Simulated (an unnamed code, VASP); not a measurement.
# Ta2C in two plane-wave programs, part 2 of 2

One calculation is typed for both programs; each brings its own data sets. How far apart do they land? The cell is taken from a series of runs on this material, whose earlier steps may have relaxed, scaled, displaced or heated it; both programs get it as it stands.

VASP 6.6.1 and the unnamed code.

So far: Starting point; VASP: zone-centre phonons, PBEsol.

### 3. The unnamed code: zone-centre phonons, PBEsol

Level of this step: the unnamed code beside VASP: Kohn-Sham DFT, plane waves, PBEsol (unnamed code).

The unnamed code runs on its default PAW (the set named soft_2) files.

The same cell, functional, mesh and smearing now go to the unnamed code, which takes its cutoff from its data sets.

File input.yaml:

```yaml
crystal:
  lattice:
    - [3.0575880298, 0.0, 0.0]
    - [-1.5287940149, 2.6479489081, 0.0]
    - [0.0, 0.0, 28.6]
  atoms:
    - { symbol: C, position: [0.0, 0.0, 0.3496503497] }
    - { symbol: Ta, position: [0.3333333333, 0.6666666667, 0.391754604] }
    - { symbol: Ta, position: [0.6666666667, 0.3333333333, 0.3075460953] }
  periodic: [true, true, false]
kpoints:
  mp_grid: { grid: [18, 18, 1] }
hamiltonian:
  xc: pbesol
scf:
  occupations: { method: methfessel_paxton, width: 0.15 }
output:
  eigenvalues: true
phonons:
  method: dfpt
```

Command:

```
dft run input.yaml --threads 8 --pin off --max-ram 14336MiB --backend cpu --events-out ev --progress --plain --runs-dir out
```

Numbers of over 12 decimals in the logs are rounded to 6 here.

Log:

```text
Warning: crystal.symmetry: narrowed to the stabiliser of the run's FFT grids — unitary ops 12 → 6. A phonons.method: dfpt run fills in the rows of the dynamical matrix that it does not solve by its symmetry operations, which is exact only for operations that map its FFT grids onto themselves: filled in by any other, the frequencies could depend on the order in which like atoms are typed, or, by more than the grids' own error, on where the crystal sits among the grids' points. Excluded: 6 operations. The run can therefore solve more perturbations, solve them on more k-points, or both, and cost more. [rest of the remark cut]
Engine: dft, aarch64-unknown-linux-gnu
Pseudopotentials: kind: paw
Pseudopotential: C, paw, valence charge 4, recommended cutoff 420 eV (normal), C.paw
Pseudopotential: Ta, paw, valence charge 13, recommended cutoff 420 eV (normal), Ta.paw
Functional definition: PBEsol
  exchange = pbesol_x
  correlation = pbesol_c
Crystal: 3 atoms, lattice volume = 231.555 Å³
Basis set: ecut = 420 eV, 4499 PW (Γ), exchange–correlation on 48×48×384 points (8 copies of the dense FFT grid, shifted against one another)
Bands: 19, of which v1, the nominal top of the filled ones, is band 15 counted from 1 (14 counted from 0)
Symmetry: 12 space group operations
k-points: 91 of 324 (irreducible under 2 space group operations, time reversal used)
Non-local potential: C, projectors of the file, l = 0: 2, l = 1: 2, l = 2: 1
Non-local potential: Ta, projectors of the file, l = 0: 3, l = 1: 2, l = 2: 2, l = 3: 1
PAW form: soft (Blöchl's): semilocal exchange-correlation on the pseudo side does not see the compensation charge
PAW frozen core: C, regenerated for the run's functional, and the local potential with it (the file was generated under x = pbe(κ = 0.804, μ = 0.219515), c = pbe(β = 0.066725))
PAW frozen core: Ta, regenerated for the run's functional, and the local potential with it (the file was generated under x = pbe(κ = 0.804, μ = 0.219515), c = pbe(β = 0.066725))
PAW one-centre angular grid: C, 110 points (default); XC on 64 Gauss nodes
PAW one-centre angular grid: Ta, 590 points (default); XC on 64 Gauss nodes
Initial density: superposition of atomic densities (neutral atoms: chi_scale 0, normalization atom), corrected by the library's trained network
Initial wavefunctions: pseudopotential atomic-orbital guess
Functional: x = pbesol(κ = 0.804, μ = 0.123457), c = pbesol(β = 0.046)
SCF iter   1: F=—  HF=-19858.623929 eV  |F-HF|=—  |Δ(HF+E_count)|=         —  Δρ=4.85e-3  dr2=4.76e-2  ethr=1.77e-3  ⟨swp⟩=11.2  Hψ=14046  notcnv=0
preconditioner: auto → LDOS  [metal: Δε(μ)=0.007 eV  Ē_g=6.504 eV  σ=0.150 eV  W_gap=0.04  n_scr=16 (ndim 8)  ℏωp=9.1 eV  f_vac=0.743  D(μ)=2.21/eV (n_scr^D=10)  β→1.0]
SCF iter   2: F=—  HF=-19858.613855 eV  |F-HF|=—  |Δ(HF+E_count)|=   1.01e-2  S|Δr|=    0.00e0  Δρ=1.40e-3  dr2=3.21e-3  ethr=1.59e-4  ⟨swp⟩=3.7  Hψ=4285  notcnv=0
SCF iter   3: F=—  HF=-19858.614246 eV  |F-HF|=—  |Δ(HF+E_count)|=   3.91e-4  S|Δr|=    0.00e0  Δρ=5.26e-4  dr2=8.03e-4  ethr=1.07e-5  ⟨swp⟩=4.1  Hψ=4347  notcnv=0
SCF iter   4: F=—  HF=-19858.614163 eV  |F-HF|=—  |Δ(HF+E_count)|=   8.28e-5  S|Δr|=    0.00e0  Δρ=2.60e-4  dr2=2.34e-4  ethr=2.68e-6  ⟨swp⟩=3.3  Hψ=3229  notcnv=0
SCF iter   5: F=—  HF=-19858.614117 eV  |F-HF|=—  |Δ(HF+E_count)|=   4.60e-5  S|Δr|=    0.00e0  Δρ=8.24e-5  dr2=1.59e-5  ethr=7.79e-7  ⟨swp⟩=3.5  Hψ=3469  notcnv=0
SCF iter   6: F=—  HF=-19858.614124 eV  |F-HF|=—  |Δ(HF+E_count)|=   6.58e-6  S|Δr|=    0.00e0  Δρ=1.79e-5  dr2=1.62e-6  ethr=5.29e-8  ⟨swp⟩=3.6  Hψ=3977  notcnv=0
SCF iter   7: F=—  HF=-19858.614236 eV  |F-HF|=—  |Δ(HF+E_count)|=   1.12e-4  S|Δr|=    0.00e0  Δρ=5.07e-6  dr2=7.76e-8  ethr=5.41e-9  ⟨swp⟩=3.7  Hψ=3401  notcnv=0
SCF iter   8: F=—  HF=-19858.614236 eV  |F-HF|=—  |Δ(HF+E_count)|=   1.82e-7  S|Δr|=    0.00e0  Δρ=1.29e-6  dr2=4.88e-9  ethr=2.59e-10  ⟨swp⟩=4.0  Hψ=4119  notcnv=0
SCF iter   9: F=—  HF=-19858.614236 eV  |F-HF|=—  |Δ(HF+E_count)|=  8.19e-10  S|Δr|=    0.00e0  Δρ=2.98e-7  dr2=2.96e-10  ethr=1.63e-11  ⟨swp⟩=3.7  Hψ=4226  notcnv=0
SCF iter  10: F=—  HF=-19858.614236 eV  |F-HF|=—  |Δ(HF+E_count)|=   2.61e-9  S|Δr|=    0.00e0  Δρ=8.17e-8  dr2=2.32e-11  ethr=1.00e-12  ⟨swp⟩=3.6  Hψ=3803  notcnv=0
SCF iter  11: F=-19858.614236 eV  HF=-19858.614236 eV  |F-HF|=1.09e-11  |Δ(HF+E_count)|=  8.11e-10  S|Δr|=    0.00e0  Δρ=1.90e-8  dr2=1.17e-12  ethr=1.00e-12  ⟨swp⟩=15.9  Hψ=14706  notcnv=0
SCF 1 converged in 11 iterations: F = -19858.614236 eV  dr2 = 1.17e-12
  greatest PAW one-centre occupation: 1.000 electrons in one spin orbital (limit 2), on the Ta atom at site 2 (counted from 0), in its partial waves of l = 0
DFPT response loops at Γ: preconditioner auto → none (partly filled bands, converged f_vac=0.742); β = 0.50; Broyden in place of MSR1
SCF converged after 11 iterations
Stability not checked: this state was not tested for a lower state beside it, because cold or Methfessel-Paxton smearing, or corrected tetrahedra, fill the levels in a way that the test cannot read (fill_not_monotonic; see scf.lower_state_search)
Free energy (F): -19858.614236 eV
Harris-Foulkes:  -19858.614236 eV  (|F-HF|=1.09e-11)
Internal energy: -19858.614553 eV  (E = F + TS)
E sigma→0 (E₀):  -19858.614315 eV
Entropy (-TS):   0.000317 eV (0.106 meV/atom)
Fermi energy:    -4.869303 eV
--- Per-component energies (eV) ---
  E_band       = -896.495488
  E_kinetic    = 821.692485
  E_local      = -58989.650417  (includes V_loc(G=0)·N_el)
  E_nonlocal   = 61.494157
  E_hartree    = 28956.713860
  E_xc         = -481.080776
  E_vxc        = -466.085591  (∫ρ·V_xc dr)
  E_paw        = -16640.503956  (= ΣΔE_a)
  E_vpaw       = -237.373987  (= ΣTr[D̂ρ^β])
  E_aug_tail   = 0.000276  (compensation charges beyond the density's cutoff)
  E_ewald      = 26412.271426
  E_core_change = 0.448393  (= ΣΔE_core)
  E_smearing   = 0.000317  (= −TS)
  E_closure    = 0.000000  (closes the sum)
  Σ components = -19858.614236   (vs F -19858.614236, Δ=0.00e0)
--- Band table (eV; the first three rows and the last of 91) ---
  k-point 0: bands = [... 11 lower, -9.1296, -6.6099, -5.6820, -5.4626, -4.9409, -4.9409, -2.9984, -2.9984]
  k-point 1: bands = [... 11 lower, -9.1123, -6.5569, -5.7651, -5.3757, -5.0493, -4.8621, -3.1855, -3.0589]
  k-point 2: bands = [... 11 lower, -9.0697, -6.4656, -5.9766, -5.3838, -5.1133, -4.6346, -3.4165, -3.1310]
  k-point 90: bands = [... 11 lower, -9.4118, -6.7498, -5.9854, -5.4086, -4.2799, -2.7318, -2.3351, -1.0262]
--- Phonons (Γ-DFPT): 6 representative perturbations + reference, on 91 of 324 k-points (Σ response iterations 32) ---
  ASR residual: 2.957e-5 → 0.000e0 eV/Å²; symmetrization residual: 1.029e-5 eV/Å²
  The last average, over the group as it would stand without the narrowing to the FFT grids, took up to 1.613e-6 eV/Å² of the zone centre's force constants
  ASR residual per site (eV/Å²): 2.96e-5 1.24e-5 9.49e-6
  Γ frequencies (cm⁻¹): 0.00 0.00 0.00 124.57 124.57 203.82 619.47 681.51 681.51
  non-analytic LO–TO correction: not included (Born effective charges unavailable; polar crystals: no LO–TO splitting at Γ)
```

Run time: 42 s. Hardware: 8 threads of Arm Neoverse V2, shared host.

In the SCF lines HF is the Harris–Foulkes energy and dr2 the Hartree energy of the density residual, in eV; the loop may stop once dr2 is under the threshold and the program's other checks hold. Hψ counts applications of the Hamiltonian.

### 4. Side by side

Known differences besides the potentials themselves: the unnamed code cuts the interaction across the vacuum, VASP repeats the sheet without a dipole correction; the data sets hold 30 valence electrons in the unnamed code (on its default PAW (the set named soft_2) files) and 26 in VASP; the cutoff is 420 eV in the unnamed code and 600 eV in VASP; the unnamed code makes its cores anew for this functional, VASP keeps those of its PBE data sets. Total energies have different zeros and are not compared.

Compared:

| quantity | unnamed code | VASP | difference |
| --- | --- | --- | --- |
| optical mode 1 to 2 (cm⁻¹) | 124.6 | 125.0 | -0.35 % |
| optical mode 3 (cm⁻¹) | 203.8 | 204.4 | -0.26 % |
| optical mode 4 (cm⁻¹) | 619.5 | 625.0 | -0.88 % |
| optical mode 5 to 6 (cm⁻¹) | 681.5 | 683.9 | -0.36 % |

Modes are paired by rising frequency, not by their patterns, so a pair may set unlike modes beside each other; they are those without the splitting of longitudinal modes. Where the cell holds vacuum, a pressure given here is an average over it and none of the material.

### 5. What came out

```
r.m.s. difference of the optical zone-centre modes, each program's sorted by frequency (zone-centre phonons, PBEsol) : 2.7 cm⁻¹
difference in optical mode 4 (zone-centre phonons, PBEsol)                                                           : -0.9 %
```

In words: The r.m.s. difference of the optical zone-centre modes, each program's sorted by frequency is 2.7 cm⁻¹ (zone-centre phonons, PBEsol). The data sets hold unlike numbers of valence electrons (30 in the unnamed code and 26 in VASP), so part of the differences may come from the potentials. Among the rows given in per cent, the largest difference of the zone-centre phonons, PBEsol pair is in optical mode 4, -0.9 %. Such differences can come from data sets, numerical settings and the points named under the comparisons, not from the functional's error against experiment.

[Lines on the potential files, build, host, timing and source positions are cut from VASP's logs without a mark.]

[Logs are printed without paths, hosts, clocks, repeated set-up lines and the standing remarks that a program may print on its own settings, such as how far it seeks lower states.]

[Hosts, paths, dates, database ids (printed as entryN), source tags and the programs' standing remarks are cut or masked in the printed files.]

[VASP runs that did not converge can be left out without a line of their own.]
